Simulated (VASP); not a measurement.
## A VASP study of HfN2 (PBEsol): structure first, properties next

Wanted: the relaxed cell of HfN2 and its properties. The steps: relaxing cell and atoms (PBEsol), second relaxation, single point with fields (PBEsol), band structure (PBEsol), density of states (PBEsol), bands along the symmetry lines (TB-mBJ), bands along the symmetry lines (PBEsol + SOC), electric field gradients (PBEsol) and ionic relaxation at fixed cell (PBEsol) with a changed input. The cell is invented: it takes the structure of a Materials Project entry for WN2 (space group 187 there), with some of its atoms replaced by other elements, volume scaled by an estimate. It may not be a known or stable phase.

Main program and level: VASP 6.6.1; PBEsol; plane waves and PAW (Hf_pv, N), in the first sound run; inputs show where later runs differ.

## Step 1: Set-up

Before any relaxation, the start is as follows. The structure is hexagonal, space group P-6m2 (No. 187). The conventional cell has a = 2.730 Å, b = 2.730 Å, c = 3.652 Å, α = 90.00°, β = 90.00°, γ = 120.00°. Hf has 6 N at 1.96 Å nearest. Nearest to N lie 1 N at 1.33 Å and 3 Hf at 1.96 Å. It derives from WN2. It takes the structure of a Materials Project entry for WN2 (space group 187 there), with some of its atoms replaced by other elements, volume scaled by an estimate. Farther neighbours and most contacts between anions are not listed.

## Step 2: Relaxing cell and atoms (PBEsol)

Properties are meant for the cell that this level of theory prefers, so cell and atoms are relaxed first (ISIF = 3) until forces and stress are small; EDIFFG sets the threshold. PBEsol restores the gradient expansion of exchange and is tuned for the cells of solids.

INCAR reads:

```
SYSTEM = HfN2
PREC = Accurate
ENCUT = 520
EDIFF = 1E-06
NELM = 100
ISMEAR = 0
SIGMA = 0.05
LREAL = .FALSE.
ALGO = Normal
GGA = PS
LORBIT = 11
LWAVE = .FALSE.
LCHARG = .FALSE.
IBRION = 2
NSW = 60
ISIF = 3
EDIFFG = -0.01
```

POSCAR reads:

```
HfN2
1.0
    2.7304110000      0.0000000000      0.0000000000
   -1.3652060000      2.3646050000      0.0000000000
    0.0000000000      0.0000000000      3.6523070000
Hf N
1 2
Direct
    0.6666666700      0.3333333300      0.5000000000
    0.0000000000      0.0000000000      0.8182490400
    0.0000000000      0.0000000000      0.1817509600
```

KPOINTS reads:

```
Automatic mesh
0
Gamma
9 9 6
0 0 0
```

Potentials, in the order of the species: Hf_pv and N (PBE family, release 64).

On the command line:

```console
$ mpirun -np 1 vasp_std
```

The log of the run:

```text
[banner, memory and clock lines left out]
running    1 mpi-ranks, on    1 nodes
 distrk:  each k-point on    1 cores,    1 groups
 distr:  one band on    1 cores,    1 groups

 POSCAR found type information on POSCAR HfN
 POSCAR found :  2 types and       3 ions
|                                                                             |
|               ----> ADVICE to this user running VASP <----                  |
|                                                                             |
|     You enforced a specific xc type in the INCAR file but a different       |
|     [... a line on the potential file left out ...]
|     I HOPE YOU KNOW WHAT YOU ARE DOING!                                     |
|                                                                             |

 LDA part: xc-table for (Slater+PW92), standard interpolation
 POSCAR, INCAR and KPOINTS ok, starting setup
 FFT: planning ... GRIDC
 FFT: planning ... GRID_SOFT
 FFT: planning ... GRID
 WAVECAR not read
 entering main loop
       N       E                     dE             d eps       ncg     rms          rms(c)
DAV:   1     0.739991749817E+02    0.73999E+02   -0.11799E+04  1352   0.145E+03
DAV:   2    -0.265372613879E+02   -0.10054E+03   -0.98585E+02  1662   0.325E+02
DAV:   3    -0.292485384043E+02   -0.27113E+01   -0.27066E+01  1782   0.503E+01
DAV:   4    -0.292617013159E+02   -0.13163E-01   -0.13161E-01  1620   0.373E+00
DAV:   5    -0.292618228589E+02   -0.12154E-03   -0.12154E-03  1800   0.311E-01    0.116E+02
DAV:   6    -0.260560183294E+02    0.32058E+01   -0.16398E+01  1704   0.276E+01    0.803E+01
DAV:   7    -0.260573524419E+02   -0.13341E-02   -0.48781E+00  1650   0.156E+01    0.105E+01
DAV:   8    -0.257437243121E+02    0.31363E+00   -0.16586E+00  1590   0.861E+00    0.130E+00
DAV:   9    -0.257316791224E+02    0.12045E-01   -0.67187E-02  1638   0.222E+00    0.177E+00
DAV:  10    -0.257311858125E+02    0.49331E-03   -0.40844E-03  1746   0.538E-01    0.155E-01
DAV:  11    -0.257311763177E+02    0.94948E-05   -0.20989E-04  1590   0.128E-01    0.232E-01
DAV:  12    -0.257311810804E+02   -0.47627E-05   -0.21282E-05  1758   0.385E-02    0.347E-02
DAV:  13    -0.257311770206E+02    0.40598E-05   -0.20771E-05  1764   0.287E-02    0.657E-03
DAV:  14    -0.257311772372E+02   -0.21655E-06   -0.37450E-07   834   0.621E-03
   1 F= -.25731177E+02 E0= -.25729580E+02  d E =-.257312E+02
 curvature:   0.00 expect dE= 0.000E+00 dE for cont linesearch  0.000E+00
 trial: gam= 0.00000 g(F)=  0.153E+01 g(S)=  0.305E+02 ort = 0.000E+00 (trialstep = 0.100E+01)
 search vector abs. value=  0.320E+02
 bond charge predicted
       N       E                     dE             d eps       ncg     rms          rms(c)
DAV:   1    -0.781866686444E+02   -0.52455E+02   -0.19407E+03  1344   0.347E+02    0.111E+02
DAV:   2    -0.426132157226E+02    0.35573E+02   -0.19789E+02  1392   0.897E+01    0.753E+01
DAV:   3    -0.346801654720E+02    0.79331E+01   -0.26806E+02  2018   0.553E+01    0.365E+01
DAV:   4    -0.217251310253E+02    0.12955E+02   -0.74530E+01  1882   0.411E+01    0.160E+01
DAV:   5    -0.214129602753E+02    0.31217E+00   -0.91644E+00  1892   0.153E+01    0.634E+00
DAV:   6    -0.213033989537E+02    0.10956E+00   -0.60883E-01  1790   0.411E+00    0.196E+00
DAV:   7    -0.212927551305E+02    0.10644E-01   -0.54764E-02  1800   0.142E+00    0.858E-01
DAV:   8    -0.212925542679E+02    0.20086E-03   -0.18150E-02  1782   0.602E-01    0.219E-01
DAV:   9    -0.212922613244E+02    0.29294E-03   -0.53179E-03  1804   0.278E-01    0.810E-02
DAV:  10    -0.212922794066E+02   -0.18082E-04   -0.30147E-04  1708   0.756E-02    0.312E-02
DAV:  11    -0.212922712634E+02    0.81431E-05   -0.37492E-05  1680   0.359E-02    0.117E-02
DAV:  12    -0.212922722688E+02   -0.10053E-05   -0.41259E-06  1410   0.120E-02    0.446E-03
DAV:  13    -0.212922732079E+02   -0.93908E-06   -0.17250E-06  1164   0.639E-03
   2 F= -.21292273E+02 E0= -.21287777E+02  d E =0.443890E+01
[... from here on, the cycles between the ionic steps are left out ...]
   3 F= -.29265104E+02 E0= -.29264024E+02  d E =-.353393E+01
   4 F= -.29396505E+02 E0= -.29395126E+02  d E =-.366533E+01
   5 F= -.29425289E+02 E0= -.29423819E+02  d E =-.369411E+01
   6 F= -.29307578E+02 E0= -.29307305E+02  d E =0.117710E+00
   7 F= -.29811230E+02 E0= -.29810518E+02  d E =-.385941E+00
   8 F= -.29958677E+02 E0= -.29957945E+02  d E =-.147447E+00
   9 F= -.30110310E+02 E0= -.30109583E+02  d E =-.299080E+00
  10 F= -.30107041E+02 E0= -.30106285E+02  d E =0.326902E-02
  11 F= -.30129988E+02 E0= -.30129336E+02  d E =-.196780E-01
  12 F= -.30129994E+02 E0= -.30129346E+02  d E =-.196839E-01
  13 F= -.30130189E+02 E0= -.30129545E+02  d E =-.194449E-03
  14 F= -.30130275E+02 E0= -.30129629E+02  d E =-.280614E-03
 curvature:  -0.21 expect dE=-0.146E-04 dE for cont linesearch -0.232E-09
 trial: gam= 0.05197 g(F)=  0.801E-07 g(S)=  0.708E-04 ort = 0.127E-05 (trialstep = 0.581E+00)
 search vector abs. value=  0.749E-04
 bond charge predicted
       N       E                     dE             d eps       ncg     rms          rms(c)
DAV:   1    -0.301303480233E+02   -0.72936E-04   -0.24009E-03  1344   0.446E-01    0.123E-01
DAV:   2    -0.301303021693E+02    0.45854E-04   -0.23286E-04  1782   0.971E-02    0.310E-02
DAV:   3    -0.301302942124E+02    0.79569E-05   -0.21160E-05  1614   0.324E-02    0.220E-02
DAV:   4    -0.301302908861E+02    0.33263E-05   -0.72189E-06  1644   0.226E-02    0.126E-02
DAV:   5    -0.301302908303E+02    0.55782E-07   -0.23868E-07   672   0.461E-03
  15 F= -.30130291E+02 E0= -.30129649E+02  d E =-.161005E-04
 trial-energy change:   -0.000016  1 .order   -0.000017   -0.000041    0.000008
 step:   0.4877(harm=  0.4877)  dis= 0.00010  next Energy=   -30.130292 (dE=-0.173E-04)
 reached required accuracy - stopping structural energy minimisation
```

Elapsed: 1.7 min, on 1 MPI rank of Intel Xeon Platinum 8488C (Sapphire Rapids), shared host; peak memory 0.15 GiB.

Lines that name or quote the potential files are left out of all logs, and their timing lines are given in words.

From OUTCAR (step 2):

```text
ion  position               nearest neighbor table
   1  0.667  0.333  0.500-   2 1.96   3 1.96   2 1.96   3 1.96   2 1.96   3 1.96
   2  0.000  0.000  0.818-   3 1.33   1 1.96   1 1.96   1 1.96
   3  0.000  0.000  0.182-   2 1.33   1 1.96   1 1.96   1 1.96

  LATTYP: Found a hexagonal cell.
 ALAT       =     2.7304110000
 C/A-ratio  =     1.3376400110

 Subroutine GETGRP returns: Found 12 space group operations
 (whereof 12 operations were pure point group operations)

The static configuration has the point symmetry D_3h.

 Found     48 irreducible k-points:

   k-points           NKPTS =     48   k-points in BZ     NKDIM =     48   number of bands    NBANDS=     14

   dimension x,y,z NGX =    20 NGY =   20 NGZ =   28
   dimension x,y,z NGXF=    40 NGYF=   40 NGZF=   56

   ENCUT  =  520.0 eV  38.22 Ry    6.18 a.u.   5.08  5.08  6.79*2*pi/ulx,y,z

   NELECT =      20.0000    total number of electrons

 k-points in reciprocal lattice and weights: Automatic mesh
   0.00000000  0.00000000  0.00000000       0.002
   0.11111111 -0.00000000  0.00000000       0.012
   0.22222222  0.00000000  0.00000000       0.012
   0.33333333  0.00000000  0.00000000       0.012
   0.44444444  0.00000000  0.00000000       0.012
   0.11111111  0.11111111  0.00000000       0.012
   0.22222222  0.11111111  0.00000000       0.025
   0.33333333  0.11111111  0.00000000       0.025
   0.44444444  0.11111111  0.00000000       0.012
[...]
0.33333333  0.22222222  0.50000000       0.025
   0.33333333  0.33333333  0.50000000       0.004

 average (electrostatic) potential at core
       1 -35.7633       2 -63.3054       3 -63.3054

 E-fermi :   5.9954

 k-point     1 :       0.0000    0.0000    0.0000
  band No.  band energies     occupation
    ...
      6      -3.2986      2.00000
      7       0.7439      2.00000
      8       0.7439      2.00000
      9       5.5199      2.00000
     10       5.5199      2.00000
     11       6.5041      0.00000
     12       9.3470      0.00000
     13       9.9600      0.00000
     14       9.9600      0.00000

 k-point     2 :       0.1111   -0.0000    0.0000
  band No.  band energies     occupation
    ...
      6      -3.1209      2.00000
      7       0.3302      2.00000
      8       0.8410      2.00000
      9       5.3080      2.00000
     10       5.4911      2.00000
     11       6.6047      0.00000
     12       8.7752      0.00000
     13      10.0605      0.00000
     14      11.2315      0.00000

 k-point     3 :       0.2222    0.0000    0.0000
  band No.  band energies     occupation
    ...
      6      -2.7114      2.00000
      7      -0.4557      2.00000
      8       1.0712      2.00000
      9       4.8602      2.00000
     10       5.3718      2.00000
     11       6.2516      0.00000
     12       9.1736      0.00000
     13      10.4269      0.00000
     14      12.2921      0.00000

  Total       -0.0078798     -0.0078798      0.0108420      0.0000000      0.0000000      0.0000000
  in kB       -0.3782427     -0.3782426      0.5204329      0.0000001      0.0000000      0.0000000
  external PRESSURE =      -0.0786842 kB  Pullay stress =       0.0000000 kB

  energy-cutoff  :      520.00
  volume of cell :       33.38
      direct lattice vectors                 reciprocal lattice vectors
     3.197434423 -0.000000105 -0.000000000     0.312750752  0.180566833 -0.000000000
    -1.598717888  2.769059046 -0.000000000     0.000000012  0.361133512  0.000000000
     0.000000000 -0.000000000  3.769832381     0.000000000  0.000000000  0.265263783

 POSITION                                       TOTAL-FORCE (eV/Angst)
 -----------------------------------------------------------------------------------
      1.59872      0.92302      1.88492        -0.000000      0.000000     -0.000000
      0.00000     -0.00000      3.06496        -0.000000      0.000000     -0.006564
      0.00000     -0.00000      0.70487         0.000000     -0.000000      0.006564
 -----------------------------------------------------------------------------------
    total drift:                               -0.000026      0.000015      0.000000

  FREE ENERGIE OF THE ION-ELECTRON SYSTEM (eV)
  ---------------------------------------------------
  free  energy   TOTEN  =       -30.1302908303 eV

  energy  without entropy=      -30.1290067294  energy(sigma->0) =      -30.12964878

 reached required accuracy - stopping structural energy minimisation

 total charge
# of ion       s       p       d       tot
------------------------------------------
    1        0.337   6.668   1.706   8.711
    2        1.242   2.488   0.000   3.730
    3        1.242   2.488   0.000   3.730
--------------------------------------------------
tot          2.821  11.643   1.706  16.171

[... 3 further parts left out ...]
```

CONTCAR:

```
HfN2
   1.00000000000000
     3.1974344227599656   -0.0000001050710413   -0.0000000000000000
    -1.5987178878967125    2.7690590463084299   -0.0000000000000000
     0.0000000000000000   -0.0000000000000000    3.7698323808198957
  Hf              N
     1     2
Direct
     0.6666666699999979    0.3333333300000021    0.5000000000000000
     0.0000000000000000    0.0000000000000000    0.8130225613233132
     0.0000000000000000    0.0000000000000000    0.1869774386766868
```

The k-mesh is coarse for a metal. Harder data sets than Hf_pv exist (the GW ones), and pressures, volumes and forces can shift noticeably with them. The PAW data sets were made with PBE, which is usual practice but a small mismatch for other functionals. After so large a change of volume the plane waves of the start cell no longer fit, so the final stress carries a basis-set error. The run keeps the 12 symmetry operations of its start, so it cannot find a distortion of lower symmetry.

Step by step:

| step | energy less that of the first step (eV) | largest force (eV/Å) | pressure (GPa) | volume (Å³) |
| --- | --- | --- | --- | --- |
| 1 | 0.0000 | 3.9854 | 169.00 | 23.58 |
| 2 | 4.4389 | 1.1610 | -44.99 | 64.53 |
| 3 | -3.5339 | 5.4625 | -9.20 | 35.12 |
| 4 | -3.6653 | 5.3329 | 0.51 | 33.55 |
| 5 | -3.6941 | 5.2084 | 7.99 | 32.54 |
| 6 | -3.5764 | 1.5551 | -24.09 | 37.80 |
| 7 | -4.0801 | 0.2475 | -11.86 | 34.55 |
| 8 | -4.2275 | 2.0507 | 3.80 | 33.19 |
| 9 | -4.3791 | 0.8149 | -3.03 | 33.77 |
| 10 | -4.3759 | 1.2193 | 2.57 | 33.13 |
| 11 | -4.3988 | 0.0309 | -0.65 | 33.45 |
| 12 | -4.3988 | 0.0518 | -0.60 | 33.44 |
| 13 | -4.3990 | 0.0271 | 0.49 | 33.32 |
| 14 | -4.3991 | 0.0009 | 0.11 | 33.36 |
| 15 | -4.3991 | 0.0066 | -0.01 | 33.38 |

| cell as run | before | after | change |
| --- | --- | --- | --- |
| a (Å) | 2.730 | 3.197 | +17.1 % |
| b (Å) | 2.730 | 3.197 | +17.1 % |
| c (Å) | 3.652 | 3.770 | +3.2 % |
| volume (Å³/atom) | 7.86 | 11.13 | +41.5 % |

The atoms that moved most (Å, as changes of fractional coordinates times the final cell):

| atom | dx | dy | dz | length |
| --- | --- | --- | --- | --- |
| N2 | 0.000 | 0.000 | -0.020 | 0.020 |
| N3 | 0.000 | 0.000 | 0.020 | 0.020 |

The relaxed structure:

```xyz
3
Lattice="3.1974 0.0000 0.0000 -1.5987 2.7691 0.0000 0.0000 0.0000 3.7698" Properties=species:S:1:pos:R:3 pbc="T T T"
Hf    1.5987    0.9230    1.8849
N     0.0000    0.0000    3.0650
N     0.0000    0.0000    0.7049
```

This step gave:

```
electrons                              : 20
bands                                  : 14
irreducible k-points                   : 48
symmetry operations                    : 12
free energy (TOTEN)                    : -30.13 eV
energy at zero smearing                : -30.13 eV
Fermi energy                           : 5.995 eV
pressure                               : -0.007868 GPa
metallic, judged on the points sampled : yes
SCF cycles over all ionic steps        : 130
```

It ends with a largest force of 0.007 eV/Å and a pressure of -0.01 GPa.

[end of part 1 of 6]

[Lines on the potential files, build, host, timing and source positions are cut from VASP's logs without a mark.]

[Logs are printed without paths, hosts, clocks, repeated set-up lines and the standing remarks that a program may print on its own settings, such as how far it seeks lower states.]

[Hosts, paths, dates, database ids (printed as entryN), source tags and the programs' standing remarks are cut or masked in the printed files.]

[A measured line is paired with the nearest computed mode of its activity, which favours agreement.]

[In band tables of VASP the shares of atoms and orbitals are scaled to a sum of 1 inside the atoms' spheres.]
